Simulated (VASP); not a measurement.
Computed with vdW-DF-cx, VASP's PBE PAW potentials (set 64) (plane waves; VASP).

The input files of a VASP run:

**KPOINTS**
```
Automatic mesh
0
Gamma
7 7 7
0 0 0
```

### INCAR
```
LUSE_VDW = .TRUE.
ISIF = 2
LMAXMIX = 4   ! l cut-off of mixed one-centre charges
LASPH = .TRUE.
ISMEAR = 0   ! Gaussian
AGGAC = 0.0
GGA = CX
LCHARG = .FALSE.
PREC = Accurate
ENCUT = 520   ! plane-wave cut-off (eV)
ALGO = Normal
SIGMA = 0.05   ! width (eV)
EDIFF = 1E-7   ! SCF stop (eV)
LWAVE = .FALSE.
SYSTEM = PbTe
NELM = 100
LREAL = .FALSE.   ! projection in real space or not
```

### POSCAR
```
PbTe
1.0
  0.0000000000   3.2619822780   3.2619822780
  3.2619822780   0.0000000000   3.2619822780
  3.2619822780   3.2619822780   0.0000000000
Te Pb
1 1
direct
  0.5000000000   0.5000000000   0.5000000000
  0.0000000000   0.0000000000   0.0000000000
```

POTCAR, in this order: Te Pb_d (PBE.64 set). Program: vasp_std.

The resulting files:

OUTCAR:
```
 ion  position               nearest neighbor table
   1  0.500  0.500  0.500-   2 3.26   2 3.26   2 3.26   2 3.26   2 3.26   2 3.26
   2  0.000  0.000  0.000-   1 3.26   1 3.26   1 3.26   1 3.26   1 3.26   1 3.26
  LATTYP: Found a face centered cubic cell.
 ALAT       =     6.5239645560
 Subroutine PRICEL returns:
 Original cell was already a primitive cell.
 Subroutine GETGRP returns: Found 48 space group operations
The static configuration has the point symmetry O_h .
The dynamic configuration has the point symmetry O_h .
 Subroutine INISYM returns: Found 48 space group operations
 Subroutine IBZKPT returns following result:
 Found     20 irreducible k-points:

 Following reciprocal coordinates:
            Coordinates               Weight
  0.000000  0.000000  0.000000      1.000000
  0.142857  0.000000  0.000000      8.000000
  0.285714  0.000000  0.000000      8.000000
  0.428571  0.000000  0.000000      8.000000
  0.142857  0.142857  0.000000      6.000000
  0.285714  0.142857  0.000000     24.000000
  0.428571  0.142857  0.000000     24.000000
 -0.428571  0.142857  0.000000     24.000000
 -0.285714  0.142857  0.000000     24.000000
 -0.142857  0.142857  0.000000     12.000000
  0.285714  0.285714  0.000000      6.000000
  0.428571  0.285714  0.000000     24.000000
 -0.428571  0.285714  0.000000     24.000000
 -0.285714  0.285714  0.000000     12.000000
  0.428571  0.428571  0.000000      6.000000
 -0.428571  0.428571  0.000000     12.000000
  0.428571  0.285714  0.142857     24.000000
 -0.428571  0.285714  0.142857     48.000000
 -0.428571  0.428571  0.142857     24.000000
 -0.285714  0.428571  0.142857     24.000000
   k-points           NKPTS =     20   k-points in BZ     NKDIM =     20   number of bands    NBANDS=     14
   number of dos      NEDOS =    301   number of ions     NIONS =      2
   total plane-waves  NPLWV =  46656
   dimension x,y,z NGX =    36 NGY =   36 NGZ =   36
...
```

File OSZICAR:
```
       N       E                     dE             d eps       ncg     rms          rms(c)
DAV:   1     0.162516949891E+03    0.16252E+03   -0.93229E+03   566   0.138E+03
DAV:   2     0.945547159604E+01   -0.15306E+03   -0.15071E+03   578   0.339E+02
DAV:   3    -0.249328778995E+01   -0.11949E+02   -0.11917E+02   752   0.102E+02
DAV:   4    -0.277921282697E+01   -0.28593E+00   -0.28585E+00   660   0.193E+01
DAV:   5    -0.278824549125E+01   -0.90327E-02   -0.90326E-02   778   0.303E+00    0.309E+00
DAV:   6    -0.265986683227E+01    0.12838E+00   -0.32231E-01   734   0.454E+00    0.191E+00
DAV:   7    -0.265722669210E+01    0.26401E-02   -0.83920E-02   672   0.162E+00    0.872E-01
DAV:   8    -0.265909988425E+01   -0.18732E-02   -0.89963E-03   596   0.112E+00    0.131E-01
DAV:   9    -0.265906995570E+01    0.29929E-04   -0.11466E-03   816   0.377E-01    0.463E-02
DAV:  10    -0.265910581454E+01   -0.35859E-04   -0.12635E-04   578   0.966E-02    0.237E-02
DAV:  11    -0.265911485861E+01   -0.90441E-05   -0.32414E-05   674   0.472E-02    0.114E-02
DAV:  12    -0.265911494235E+01   -0.83739E-07   -0.20152E-06   698   0.138E-02    0.811E-03
DAV:  13    -0.265911470694E+01    0.23541E-06   -0.22647E-07   608   0.361E-03    0.316E-03
DAV:  14    -0.265911473061E+01   -0.23662E-07   -0.36077E-07   492   0.636E-03
   1 F= -.26591147E+01 E0= -.26591147E+01  d E =-.523226E-15
```

### OUTCAR
```
------------------------ aborting loop because EDIFF is reached ----------------------------------------
  FORCE on cell =-STRESS in cart. coord.  units (eV):
  Direction    XX          YY          ZZ          XY          YZ          ZX
  --------------------------------------------------------------------------------------
  Total       -0.5195285     -0.5195285     -0.5195285      0.0000000      0.0000000     -0.0000000
  in kB      -11.9907178    -11.9907178    -11.9907178      0.0000000      0.0000000     -0.0000000
  external PRESSURE =     -11.9907178 kB  Pullay stress =       0.0000000 kB
  volume of cell :       69.42
      direct lattice vectors                 reciprocal lattice vectors
     0.000000000  3.261982278  3.261982278    -0.153281029  0.153281029  0.153281029
     3.261982278  0.000000000  3.261982278     0.153281029 -0.153281029  0.153281029
     3.261982278  3.261982278  0.000000000     0.153281029  0.153281029 -0.153281029
  FREE ENERGIE OF THE ION-ELECTRON SYSTEM (eV)
  ---------------------------------------------------
  free  energy   TOTEN  =        -2.6591147306 eV

  energy  without entropy=       -2.6591147306  energy(sigma->0) =       -2.65911473
```
(Selected blocks of OUTCAR.)

**OUTCAR**
```
 val. band max:        5.0218315885   @ k =   0.4286   0.0000   0.0000

 cond. band min:       6.0526588703   @ k =   0.4286   0.0000   0.0000


 Fermi energy:         5.2857450763

 k-point     1 :       0.0000    0.0000    0.0000
  band No.  band energies     occupation
      1     -11.4742      2.00000
      2     -11.4742      2.00000
      3     -11.4664      2.00000
      4     -11.4664      2.00000
      5     -11.4664      2.00000
      6      -6.6613      2.00000
      7      -0.5834      2.00000
      8       3.9083      2.00000
      9       3.9083      2.00000
     10       3.9083      2.00000
     11       9.1375      0.00000
     12       9.1375      0.00000
     13       9.1375      0.00000
     14      11.0015      0.00000

 k-point     2 :       0.1429    0.0000    0.0000
  band No.  band energies     occupation
      1     -11.4763      2.00000
      2     -11.4763      2.00000
      3     -11.4659      2.00000
      4     -11.4638      2.00000
      5     -11.4638      2.00000
      6      -6.4937      2.00000
      7      -1.0817      2.00000
      8       3.9590      2.00000
      9       3.9590      2.00000
     10       4.1676      2.00000
     11       8.2232      0.00000
     12       8.4426      0.00000
     13       8.4426      0.00000
     14      10.8353      0.00000

 k-point     3 :       0.2857    0.0000    0.0000
  band No.  band energies     occupation
      1     -11.4819      2.00000
      2     -11.4819      2.00000
      3     -11.4649      2.00000
      4     -11.4571      2.00000
      5     -11.4571      2.00000
      6      -6.0213      2.00000
      7      -2.1586      2.00000
      8       4.1148      2.00000
      9       4.1148      2.00000
     10       4.6221      2.00000
     11       6.9460      0.00000
     12       7.3309      0.00000
     13       7.3309      0.00000
     14      11.3601      0.00000

 k-point     4 :       0.4286    0.0000    0.0000
  band No.  band energies     occupation
...
```

Unless said otherwise, spin-orbit coupling is left out, though it shifts the bands of the heavy elements here.

The compound is PbTe in the rock salt structure. This cell is one point of a volume scan, at 1.03 of the reference volume. The 7 × 7 × 7 mesh misses the L point (0.5, 0, 0), where PbTe has its band edges, so the band maximum and minimum printed above are only those of the mesh and give too wide a gap for this level.
